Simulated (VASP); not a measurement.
# LaSb (F-43m) in VASP: a series of runs

LaSb is run at these levels: PBE; tasks: single point.

All numbers are computed with VASP 6.6.1; they aren't measurements. Logs are shortened: lines on timing, memory, paths and dates and some standing lists are left out, and cuts for length are marked.

## 1. The cell of the first run

The structure is cubic, space group F-43m (No. 216). The conventional cell has a = 7.134 Å, b = 7.134 Å, c = 7.134 Å, α = 90.00°, β = 90.00°, γ = 90.00°. Within 4.1 Å of La (site symmetry -43m) lie 4 Sb at 3.09 Å. Sb (site symmetry -43m) has 4 La at 3.09 Å within 4.1 Å.

## 2. Single point, PBE (45.38 Å³/atom)

INCAR reads:

```
SYSTEM = LaSb
ALGO = Normal
EDIFF = 1E-6
ENCUT = 500
GGA = PE
GGA_COMPAT = .FALSE.
ISIF = 2
ISMEAR = 0
LASPH = .TRUE.
LCHARG = .FALSE.
LMAXMIX = 6
LREAL = .FALSE.
LWAVE = .FALSE.
NBANDS = 15
NELM = 200
PREC = Accurate
SIGMA = 0.01
```

KPOINTS reads:

```
k-points
0
G
  6 6 6
  0 0 0
```

POSCAR reads:

```
LaSb
1.0
    0.0000000000      3.5669354042      3.5669354042
    3.5669354042      0.0000000000      3.5669354042
    3.5669354042      3.5669354042      0.0000000000
La Sb
1 1
Direct
    0.0000000000      0.0000000000      0.0000000000
    0.2500000000      0.2500000000      0.2500000000
```

Potentials or basis: VASP PAW PBE potentials, release 64 (La, Sb).

Command:

```console
$ cat potpaw_PBE.64/La/POTCAR potpaw_PBE.64/Sb/POTCAR > POTCAR
$ mpirun -np 1 vasp_std > vasp.out
```

OUTCAR:

```text
SYSTEM = LaSb
   EDIFF = 1E-6
   ENCUT = 500
   GGA = PE
   ISIF = 2
   ISMEAR = 0
   LASPH = .TRUE.
   LREAL = .FALSE.
   NELM = 200
   PREC = Accurate

 ion  position               nearest neighbor table
   1  0.000  0.000  0.000-   2 3.09   2 3.09   2 3.09   2 3.09
   2  0.250  0.250  0.250-   1 3.09   1 3.09   1 3.09   1 3.09

  LATTYP: Found a face centered cubic cell.
 ALAT       =     7.1338708084

  Lattice vectors:

 A1 = (   0.0000000000,   3.5669354042,   3.5669354042)
 A2 = (   3.5669354042,   0.0000000000,   3.5669354042)
 A3 = (   3.5669354042,   3.5669354042,   0.0000000000)

Analysis of symmetry for initial positions (statically):
=====================================================================
 Subroutine PRICEL returns:
 Original cell was already a primitive cell.

 Routine SETGRP: Setting up the symmetry group for a
 face centered cubic supercell.

 Subroutine GETGRP returns: Found 24 space group operations
 (whereof 24 operations were pure point group operations)
 out of a pool of 48 trial point group operations.

The static configuration has the point symmetry T_d .

Analysis of symmetry for dynamics (positions and initial velocities):
=====================================================================
 Subroutine PRICEL returns:
 Original cell was already a primitive cell.

 Routine SETGRP: Setting up the symmetry group for a
 face centered cubic supercell.

 Subroutine GETGRP returns: Found 24 space group operations
 (whereof 24 operations were pure point group operations)
 out of a pool of 48 trial point group operations.

The dynamic configuration has the point symmetry T_d .

 Subroutine INISYM returns: Found 24 space group operations
 (whereof 24 operations are pure point group operations),
 and found     1 'primitive' translations

----------------------------------------------------------------------------------------

                                     Primitive cell

  volume of cell :      90.7644

  direct lattice vectors                    reciprocal lattice vectors
     0.000000000  3.566935404  3.566935404    -0.140176354  0.140176354  0.140176354
     3.566935404  0.000000000  3.566935404     0.140176354 -0.140176354  0.140176354
     3.566935404  3.566935404  0.000000000     0.140176354  0.140176354 -0.140176354

  length of vectors
     5.044408425  5.044408425  5.044408425     0.242792567  0.242792567  0.242792567

  position of ions in fractional coordinates (direct lattice)
     0.000000000  0.000000000  0.000000000
     0.250000000  0.250000000  0.250000000

  ion indices of the primitive-cell ions
   primitive index   ion index
                 1           1
                 2           2

----------------------------------------------------------------------------------------

 KPOINTS: k-points

Automatic generation of k-mesh.
 Grid dimensions read from file:
 generate k-points for:    6    6    6

 Generating k-lattice:

  Cartesian coordinates                     Fractional coordinates (reciprocal lattice)
    -0.023362726  0.023362726  0.023362726     0.166666667  0.000000000  0.000000000
     0.023362726 -0.023362726  0.023362726     0.000000000  0.166666667  0.000000000
     0.023362726  0.023362726 -0.023362726     0.000000000  0.000000000  0.166666667

  Length of vectors
     0.040465428  0.040465428  0.040465428

  Shift w.r.t. Gamma in fractional coordinates (k-lattice)
     0.000000000  0.000000000  0.000000000

 Subroutine IBZKPT returns following result:
 ===========================================

 Found     16 irreducible k-points:

 Following reciprocal coordinates:
            Coordinates               Weight
  0.000000  0.000000  0.000000      1.000000
  0.166667  0.000000  0.000000      8.000000
  0.333333  0.000000  0.000000      8.000000
  0.500000  0.000000  0.000000      4.000000
  0.166667  0.166667  0.000000      6.000000
  0.333333  0.166667  0.000000     24.000000
[... 8 lines left out ...]
 -0.333333  0.333333  0.166667     24.000000
 -0.333333  0.500000  0.166667     12.000000
   k-points           NKPTS =     16   k-points in BZ     NKDIM =     16   number of bands    NBANDS=     15
   number of dos      NEDOS =    301   number of ions     NIONS =      2
   total plane-waves  NPLWV =  64000
   dimension x,y,z NGX =    40 NGY =   40 NGZ =   40
   dimension x,y,z NGXF=    80 NGYF=   80 NGZF=   80
   ions per type =               1   1
   NGX,Y,Z   is equivalent  to a cutoff of  13.18, 13.18, 13.18 a.u.
   NGXF,Y,Z  is equivalent  to a cutoff of  26.37, 26.37, 26.37 a.u.
 SYSTEM =  LaSb
   PREC   = accura    normal or accurate (medium, high low for compatibility)
   ISTART =      0    job   : 0-new  1-cont  2-samecut
   ICHARG =      2    charge: 1-file 2-atom 10-const
   ISPIN  =      1    spin polarized calculation?
   LNONCOLLINEAR =      F non collinear calculations
   LSORBIT =      F    spin-orbit coupling
   LASPH  =      T    aspherical Exc in radial PAW
   ENCUT  =  500.0 eV  36.75 Ry    6.06 a.u.   9.20  9.20  9.20*2*pi/ulx,y,z
   NELM   =    200;   NELMIN=  2; NELMDL= -5     # of ELM steps
   EDIFF  = 0.1E-05   stopping-criterion for ELM
   LREAL  =      F    real-space projection
   EDIFFG = 0.1E-04   stopping-criterion for IOM
   NSW    =      0    number of steps for IOM
   IBRION =     -1    ionic relax: 0-MD 1-quasi-New 2-CG
   NFREE  =      0    steps in history (QN), initial steepest desc. (CG)
   ISIF   =      2    stress and relaxation
   ISYM   =      2    0-nonsym 1-usesym 2-fastsym
   POTIM  = 0.5000    time-step for ionic-motion
   TEBEG  =    0.0;   TEEND  =   0.0 temperature during run
   PSTRESS=    0.0 pullay stress
   NELECT =      16.0000    total number of electrons
   NUPDOWN=      -1.0000    fix difference up-down
   EMIN   =  10.00;   EMAX   =-10.00  energy-range for DOS
   EFERMI =   0.00;   METHOD = LEGACY
   ISMEAR =     0;   SIGMA  =   0.01  broadening in eV -4-tet -1-fermi 0-gaus
   EFERMI_NEDOS =   21; number of points for ismear=-14 and -15
   IALGO  =     38    algorithm
   IMIX   =      4    mixing-type and parameters
     AMIX     =   0.40;   BMIX     =  1.00
     AMIX_MAG =   1.60;   BMIX_MAG =  1.00
  volume/ion in A,a.u.               =      45.38       306.25
  Fermi-wavevector in a.u.,A,eV,Ry     =   0.917930  1.734636 11.464209  0.842596
  Thomas-Fermi vector in A             =   2.042954
   LORBIT       =      0    0 simple, 1 ext, 2 COOP (PROOUT), +10 PAW based schemes
   GGA     = PE    functional components
   LHFCALC =     F    Hartree Fock is set to
   AEXX    =    0.0000 exact exchange contribution
   IVDW    =     0    specifies the selected vdW correction
   LEPSILON=     F    determine dielectric tensor
   LRPA    =     F    only Hartree local field effects (RPA)
 non-spin polarized calculation
 Gauss-broadening in eV      SIGMA  =   0.01
  energy-cutoff  :      500.00
  volume of cell :       90.76
 maximum number of plane-waves:      2332
 NGX is ok and might be reduce to    40
   NGX = 19   NGY = 19   NGZ = 19

 number of electron      15.9999999 magnetization

 Free energy of the ion-electron system (eV)
  ---------------------------------------------------
  ext. energy  EPLUGINS =         0.00000000
  ---------------------------------------------------
  free energy    TOTEN  =       -10.45207439 eV

  energy without entropy =      -10.45207439  energy(sigma->0) =      -10.45207439

 E-fermi :   3.8368     XC(G=0):  -7.9507

 val. band max:        3.7756515086   @ k =  -0.3333   0.5000   0.1667
 cond. band min:       5.0309287147   @ k =  -0.3333   0.5000   0.1667
 fundamental gap:      1.2552772060
 Fermi energy:         3.8367598361

 k-point     1 :       0.0000    0.0000    0.0000
  band No.  band energies     occupation
      1     -28.6399      2.00000
      2     -12.3303      2.00000
      3     -12.3303      2.00000
      4     -12.3303      2.00000
      5      -4.1427      2.00000
      6       2.7452      2.00000
      7       2.7452      2.00000
      8       2.7452      2.00000
      9       5.4439      0.00000
     10       6.1040      0.00000
     11       6.1040      0.00000
     12       6.1040      0.00000
     13       6.2018      0.00000
     14       6.2018      0.00000
     15       6.2019      0.00000

 k-point     2 :       0.1667    0.0000    0.0000
  band No.  band energies     occupation
      1     -28.6383      2.00000
      2     -12.3711      2.00000
      3     -12.3353      2.00000
      4     -12.3353      2.00000
      5      -4.0140      2.00000
      6       2.5404      2.00000
      7       2.8409      2.00000
      8       2.8409      2.00000
      9       5.7192      0.00000
     10       6.0062      0.00000
     11       6.0062      0.00000
     12       6.0910      0.00000
     13       6.1715      0.00000
     14       6.1716      0.00000
     15       6.2031      0.00000

 k-point     3 :       0.3333    0.0000    0.0000
  band No.  band energies     occupation
      1     -28.6351      2.00000
      2     -12.4503      2.00000
      3     -12.3454      2.00000
      4     -12.3454      2.00000
      5      -3.7628      2.00000
      6       2.4215      2.00000
      7       3.0109      2.00000
      8       3.0109      2.00000
      9       5.8878      0.00000
     10       5.9575      0.00000
     11       5.9575      0.00000
     12       6.0646      0.00000
     13       6.1732      0.00000
     14       6.1732      0.00000
     15       6.2058      0.00000

 k-point     4 :       0.5000    0.0000    0.0000
  band No.  band energies     occupation
      1     -28.6335      2.00000
      2     -12.4889      2.00000
      3     -12.3505      2.00000
      4     -12.3505      2.00000
      5      -3.6417      2.00000
      6       2.4988      2.00000
      7       3.0799      2.00000
      8       3.0799      2.00000
      9       5.8912      0.00000
     10       5.9845      0.00000
     11       5.9954      0.00000
     12       5.9954      0.00000
     13       6.1775      0.00000
     14       6.1775      0.00000
     15       6.2071      0.00000
[... 163 lines left out ...]
 k-point    14 :       0.5000    0.3333    0.1667
  band No.  band energies     occupation
      1     -28.6329      2.00000
      2     -12.4635      2.00000
      3     -12.3823      2.00000
      4     -12.3612      2.00000
      5      -3.5909      2.00000
      6       2.3365      2.00000
      7       3.0578      2.00000
      8       3.3953      2.00000
      9       5.4348      0.00000
     10       5.9253      0.00000
     11       6.0559      0.00000
     12       6.0945      0.00000
     13       6.1469      0.00000
     14       6.1940      0.00000
     15       6.2643      0.00000

 k-point    15 :      -0.3333    0.3333    0.1667
  band No.  band energies     occupation
      1     -28.6318      2.00000
      2     -12.4763      2.00000
      3     -12.3949      2.00000
      4     -12.3683      2.00000
      5      -3.5082      2.00000
      6       2.6706      2.00000
      7       2.7760      2.00000
      8       3.5491      2.00000
      9       5.2363      0.00000
     10       5.9488      0.00000
     11       6.0397      0.00000
     12       6.0914      0.00000
     13       6.1494      0.00000
     14       6.1914      0.00000
     15       6.2599      0.00000

 k-point    16 :      -0.3333    0.5000    0.1667
  band No.  band energies     occupation
      1     -28.6313      2.00000
      2     -12.4831      2.00000
      3     -12.3928      2.00000
      4     -12.3794      2.00000
      5      -3.4655      2.00000
      6       2.3038      2.00000
      7       3.1868      2.00000
      8       3.7757      2.00000
      9       5.0309      0.00000
     10       5.9484      0.00000
     11       6.0357      0.00000
     12       6.0979      0.00000
     13       6.1369      0.00000
     14       6.2033      0.00000
     15       6.2844      0.00000

------------------------ aborting loop because EDIFF is reached ----------------------------------------

  FORCE on cell =-STRESS in cart. coord.  units (eV):
  Direction    XX          YY          ZZ          XY          YZ          ZX
  --------------------------------------------------------------------------------------
  -------------------------------------------------------------------------------------
  Total        1.2663690      1.2663690      1.2663690      0.0000000      0.0000000      0.0000000
  in kB       22.3539930     22.3539930     22.3539930      0.0000000      0.0000000      0.0000000
  external PRESSURE =      22.3539930 kB  Pullay stress =       0.0000000 kB

 VOLUME and BASIS-vectors are now :
 -----------------------------------------------------------------------------
  energy-cutoff  :      500.00
  volume of cell :       90.76
      direct lattice vectors                 reciprocal lattice vectors
     0.000000000  3.566935404  3.566935404    -0.140176354  0.140176354  0.140176354
     3.566935404  0.000000000  3.566935404     0.140176354 -0.140176354  0.140176354
     3.566935404  3.566935404  0.000000000     0.140176354  0.140176354 -0.140176354

 POSITION                                       TOTAL-FORCE (eV/Angst)
 -----------------------------------------------------------------------------------
      0.00000      0.00000      0.00000         0.000000      0.000000     -0.000000
      1.78347      1.78347      1.78347        -0.000000     -0.000000      0.000000
 -----------------------------------------------------------------------------------
    total drift:                               -0.000000     -0.000000      0.000000

  FREE ENERGIE OF THE ION-ELECTRON SYSTEM (eV)
  ---------------------------------------------------
  free  energy   TOTEN  =       -10.4520743903 eV

  energy  without entropy=      -10.4520743903  energy(sigma->0) =      -10.45207439
```

Wall time 81 s (1 thread of Intel Xeon 8259CL, shared host); peak memory 0.25 GiB.

Results:

```
Free energy            : -10.4521 eV
Pressure               : 2.2 GPa
Band gap on the k mesh : 1.26 eV
```

Caveat: the structure was generated, so it needn't be the stable form of LaSb; spin-orbit coupling is left out, which moves the levels of the heavy elements.

(Part 1 of 2 ends here.)
